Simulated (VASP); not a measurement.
# Cu2Sb (Fm-3m) in VASP: a series of runs

One crystal, Cu2Sb, is run at these levels: PBE; tasks: single point, relaxation of cell and atoms.

Program: VASP 6.6.1. These are calculated values, not measurements. Logs are shortened: lines on timing, memory, paths and dates and some standing lists are left out, and cuts for length are marked.

**1. The undisturbed crystal**

Symmetry: Fm-3m, No. 225, cubic system. The conventional cell has a = 6.083 Å, b = 6.083 Å, c = 6.083 Å, α = 90.00°, β = 90.00°, γ = 90.00°. Cu (site symmetry -43m) has 4 Sb at 2.63 Å as nearest neighbours. Sb (site symmetry m-3m) has 8 Cu at 2.63 Å as nearest neighbours.

The cell was built by a generator and needn't be a form met in nature.

**2. Single point, PBE (random cell by space group and Wyckoff sites (Fm-3m, No. 225))**

Input file INCAR:

```
SYSTEM = Cu2Sb
ALGO = Normal
EDIFF = 1E-6
ENCUT = 520
GGA = PE
ISIF = 2
ISMEAR = 0
LASPH = .TRUE.
LCHARG = .TRUE.
LELF = .TRUE.
LREAL = .FALSE.
LVHAR = .TRUE.
LWAVE = .FALSE.
NBANDS = 20
NELM = 100
PREC = Accurate
SIGMA = 0.1
```

Input file KPOINTS:

```
k-points
0
G
  14 14 14
  0 0 0
```

Input file POSCAR:

```
Cu2Sb
1.0
    0.0000000000      3.0412612590      3.0412612590
    3.0412612590      0.0000000000      3.0412612590
    3.0412612590      3.0412612590      0.0000000000
Cu Sb
2 1
Direct
    0.2500000000      0.2500000000      0.2500000000
    0.7500000000      0.7500000000      0.7500000000
    0.5000000000      0.5000000000      0.5000000000
```

Potentials or basis: VASP PAW PBE potentials, release 64 (Cu, Sb).

On the command line:

```bash
$ cat potpaw_PBE.64/Cu/POTCAR potpaw_PBE.64/Sb/POTCAR > POTCAR
$ mpirun -np 1 vasp_std > vasp.out
```

OUTCAR:

```text
SYSTEM = Cu2Sb
   EDIFF = 1E-6
   ENCUT = 520
   GGA = PE
   ISIF = 2
   ISMEAR = 0
   LASPH = .TRUE.
   LREAL = .FALSE.
   NELM = 100
   PREC = Accurate

 ion  position               nearest neighbor table
   1  0.250  0.250  0.250-   3 2.63   3 2.63   3 2.63   3 2.63
   2  0.750  0.750  0.750-   3 2.63   3 2.63   3 2.63   3 2.63
   3  0.500  0.500  0.500-   1 2.63   1 2.63   1 2.63   1 2.63   2 2.63   2 2.63   2 2.63   2 2.63

  LATTYP: Found a face centered cubic cell.
 ALAT       =     6.0825225180

  Lattice vectors:

 A1 = (   0.0000000000,   3.0412612590,   3.0412612590)
 A2 = (   3.0412612590,   0.0000000000,   3.0412612590)
 A3 = (   3.0412612590,   3.0412612590,   0.0000000000)

Analysis of symmetry for initial positions (statically):
=====================================================================
 Subroutine PRICEL returns:
 Original cell was already a primitive cell.

 Routine SETGRP: Setting up the symmetry group for a
 face centered cubic supercell.

 Subroutine GETGRP returns: Found 48 space group operations
 (whereof 48 operations were pure point group operations)
 out of a pool of 48 trial point group operations.

The static configuration has the point symmetry O_h .

Analysis of symmetry for dynamics (positions and initial velocities):
=====================================================================
 Subroutine PRICEL returns:
 Original cell was already a primitive cell.

 Routine SETGRP: Setting up the symmetry group for a
 face centered cubic supercell.

 Subroutine GETGRP returns: Found 48 space group operations
 (whereof 48 operations were pure point group operations)
 out of a pool of 48 trial point group operations.

The dynamic configuration has the point symmetry O_h .

 Subroutine INISYM returns: Found 48 space group operations
 (whereof 48 operations are pure point group operations),
 and found     1 'primitive' translations

----------------------------------------------------------------------------------------

                                     Primitive cell

  volume of cell :      56.2589

  direct lattice vectors                    reciprocal lattice vectors
     0.000000000  3.041261259  3.041261259    -0.164405474  0.164405474  0.164405474
     3.041261259  0.000000000  3.041261259     0.164405474 -0.164405474  0.164405474
[... 85 lines left out ...]
   ENCUT  =  520.0 eV  38.22 Ry    6.18 a.u.   8.00  8.00  8.00*2*pi/ulx,y,z
   NELM   =    100;   NELMIN=  2; NELMDL= -5     # of ELM steps
   EDIFF  = 0.1E-05   stopping-criterion for ELM
   LREAL  =      F    real-space projection
   EDIFFG = 0.1E-04   stopping-criterion for IOM
   NSW    =      0    number of steps for IOM
   IBRION =     -1    ionic relax: 0-MD 1-quasi-New 2-CG
   NFREE  =      0    steps in history (QN), initial steepest desc. (CG)
   ISIF   =      2    stress and relaxation
   ISYM   =      2    0-nonsym 1-usesym 2-fastsym
   POTIM  = 0.5000    time-step for ionic-motion
   TEBEG  =    0.0;   TEEND  =   0.0 temperature during run
   PSTRESS=    0.0 pullay stress
   NELECT =      27.0000    total number of electrons
   NUPDOWN=      -1.0000    fix difference up-down
   EMIN   =  10.00;   EMAX   =-10.00  energy-range for DOS
   EFERMI =   0.00;   METHOD = LEGACY
   ISMEAR =     0;   SIGMA  =   0.10  broadening in eV -4-tet -1-fermi 0-gaus
   EFERMI_NEDOS =   21; number of points for ismear=-14 and -15
   IALGO  =     38    algorithm
   IMIX   =      4    mixing-type and parameters
     AMIX     =   0.40;   BMIX     =  1.00
     AMIX_MAG =   1.60;   BMIX_MAG =  1.00
  volume/ion in A,a.u.               =      18.75       126.55
  Fermi-wavevector in a.u.,A,eV,Ry     =   1.281737  2.422132 22.352338  1.642851
  Thomas-Fermi vector in A             =   2.414090
   LORBIT       =      0    0 simple, 1 ext, 2 COOP (PROOUT), +10 PAW based schemes
   GGA     = PE    functional components
   LHFCALC =     F    Hartree Fock is set to
   AEXX    =    0.0000 exact exchange contribution
   IVDW    =     0    specifies the selected vdW correction
   LEPSILON=     F    determine dielectric tensor
   LRPA    =     F    only Hartree local field effects (RPA)
 non-spin polarized calculation
 Gauss-broadening in eV      SIGMA  =   0.10
  energy-cutoff  :      520.00
  volume of cell :       56.26
 maximum number of plane-waves:      1536
   NGX = 15   NGY = 15   NGZ = 15

 number of electron      27.0000019 magnetization

 Free energy of the ion-electron system (eV)
  ---------------------------------------------------
  ext. energy  EPLUGINS =         0.00000000
  ---------------------------------------------------
  free energy    TOTEN  =       -11.16748642 eV

  energy without entropy =      -11.16113579  energy(sigma->0) =      -11.16431110

 E-fermi :   6.7119     XC(G=0): -10.6702

 val. band max:        6.7010262964   @ k =  -0.3571   0.0714   0.0000
 cond. band min:       6.7119452858   @ k =  -0.4286   0.0714   0.0000
 fundamental gap:      0.0109189894
 Fermi energy:         6.7118538012

 k-point     1 :       0.0000    0.0000    0.0000
  band No.  band energies     occupation
      1      -4.7589      2.00000
      2       2.5720      2.00000
      3       2.5720      2.00000
      4       2.5720      2.00000
      5       3.2883      2.00000
      6       3.2883      2.00000
[... 541 lines left out ...]
     19      14.2581      0.00000
     20      14.7428      0.00000

 [... further k-points ...]

------------------------ aborting loop because EDIFF is reached ----------------------------------------

  FORCE on cell =-STRESS in cart. coord.  units (eV):
  Direction    XX          YY          ZZ          XY          YZ          ZX
  --------------------------------------------------------------------------------------
  -------------------------------------------------------------------------------------
  Total        0.0116688      0.0116688      0.0116688      0.0000000     -0.0000000      0.0000000
  in kB        0.3323106      0.3323106      0.3323106      0.0000000     -0.0000000      0.0000000
  external PRESSURE =       0.3323106 kB  Pullay stress =       0.0000000 kB

 VOLUME and BASIS-vectors are now :
 -----------------------------------------------------------------------------
  energy-cutoff  :      520.00
  volume of cell :       56.26
      direct lattice vectors                 reciprocal lattice vectors
     0.000000000  3.041261259  3.041261259    -0.164405474  0.164405474  0.164405474
     3.041261259  0.000000000  3.041261259     0.164405474 -0.164405474  0.164405474
     3.041261259  3.041261259  0.000000000     0.164405474  0.164405474 -0.164405474

 POSITION                                       TOTAL-FORCE (eV/Angst)
 -----------------------------------------------------------------------------------
      1.52063      1.52063      1.52063         0.000000      0.000000      0.000000
      4.56189      4.56189      4.56189        -0.000000     -0.000000     -0.000000
      3.04126      3.04126      3.04126         0.000000      0.000000     -0.000000
 -----------------------------------------------------------------------------------
    total drift:                               -0.000000      0.000000      0.000000

  FREE ENERGIE OF THE ION-ELECTRON SYSTEM (eV)
  ---------------------------------------------------
  free  energy   TOTEN  =       -11.1674864172 eV

  energy  without entropy=      -11.1611357862  energy(sigma->0) =      -11.16431110
```

stdout:

```text
POSCAR found type information on POSCAR CuSb
 POSCAR found :  2 types and       3 ions
 scaLAPACK will be used
 LDA part: xc-table for (Slater+PW92), standard interpolation
 POSCAR, INCAR and KPOINTS ok, starting setup
 FFT: planning ... GRIDC
 FFT: planning ... GRID_SOFT
 FFT: planning ... GRID
 WAVECAR not read
 entering main loop
```

Wall time 39 s (1 thread of Intel Xeon 6975P-C (Granite Rapids), shared host); peak memory 0.25 GiB.

Results:

| Quantity | Value |
| --- | --- |
| Free energy | -11.1675 eV |
| Pressure | 0.0 GPa |
| Band gap on the k mesh | none (metal or under the smearing width) |

Spin-orbit coupling is left out, which matters for the levels of Sb.

**3. Relaxation of cell and atoms, PBE (random cell by space group and Wyckoff sites (Fm-3m, No. 225))**

Input file INCAR:

```
PREC = Accurate ; ENCUT = 600
EDIFF = 1E-7 ; ISMEAR = 0
SIGMA = 0.1 ; LREAL = F
LASPH = T ; NELM = 100
ALGO = Normal ; ISIF = 3
LWAVE = F ; LCHARG = F
GGA = PE ; IBRION = 2
NSW = 100 ; EDIFFG = -0.01
```

Input file KPOINTS:

```
regular mesh
0
Gamma
  14 14 14
```

POSCAR is that of step 2.

Potentials or basis: VASP PAW PBE potentials, release 64 (Cu, Sb).

On the command line:

```bash
$ cat potpaw_PBE.64/Cu/POTCAR potpaw_PBE.64/Sb/POTCAR > POTCAR
$ mpirun -np 1 vasp_std > vasp.out
```

It took 78 s on 1 thread of Intel Xeon 6975P-C (Granite Rapids), shared host; peak memory 0.29 GiB.

It converged, with:

```yaml
Free_energy: -11.1676 eV
Relaxed_volume: 18.79 Å³/atom
Relaxed_cell: a = 4.304 Å, b = 4.304 Å, c = 4.304 Å, α = 60.00°, β = 60.00°, γ = 60.00°
Space_group_after_relaxing_to_0.05_Å: Fm-3m (No. 225)
Energy_gained_by_relaxing: 0.0 meV/atom
Ionic_steps: 2
Pressure_after_relaxing: 0.0 GPa
Band_gap_on_the_k_mesh: none (metal or under the smearing width)
```

Final structure:
```cif
data_structure
_symmetry_space_group_name_H-M 'P 1'
_symmetry_Int_Tables_number 1
_cell_length_a 4.3038
_cell_length_b 4.3038
_cell_length_c 4.3038
_cell_angle_alpha 60.000
_cell_angle_beta 60.000
_cell_angle_gamma 60.000
_cell_volume 56.37
loop_
_atom_site_label
_atom_site_type_symbol
_atom_site_fract_x
_atom_site_fract_y
_atom_site_fract_z
_atom_site_occupancy
Cu1 Cu 0.25000 0.25000 0.25000 1
Cu2 Cu 0.75000 0.75000 0.75000 1
Sb1 Sb 0.50000 0.50000 0.50000 1
```

Levels at points of the mesh, in eV from the Fermi level:
| k point | band 11 | band 12 | band 13 | band 14 | band 15 | band 16 | band 17 |
| --- | --- | --- | --- | --- | --- | --- | --- |
| (0.00, 0.00, 0.00) | -2.22 | 1.87 | 1.87 | 1.87 | 2.29 | 3.27 | 3.27 |
| (0.50, 0.00, 0.00) | -2.82 | -2.65 | 0.56 | 0.56 | 1.60 | 4.22 | 4.22 |
| (0.50, 0.50, 0.00) | -2.24 | -1.93 | -1.91 | -1.91 | 1.03 | 2.40 | 10.42 |
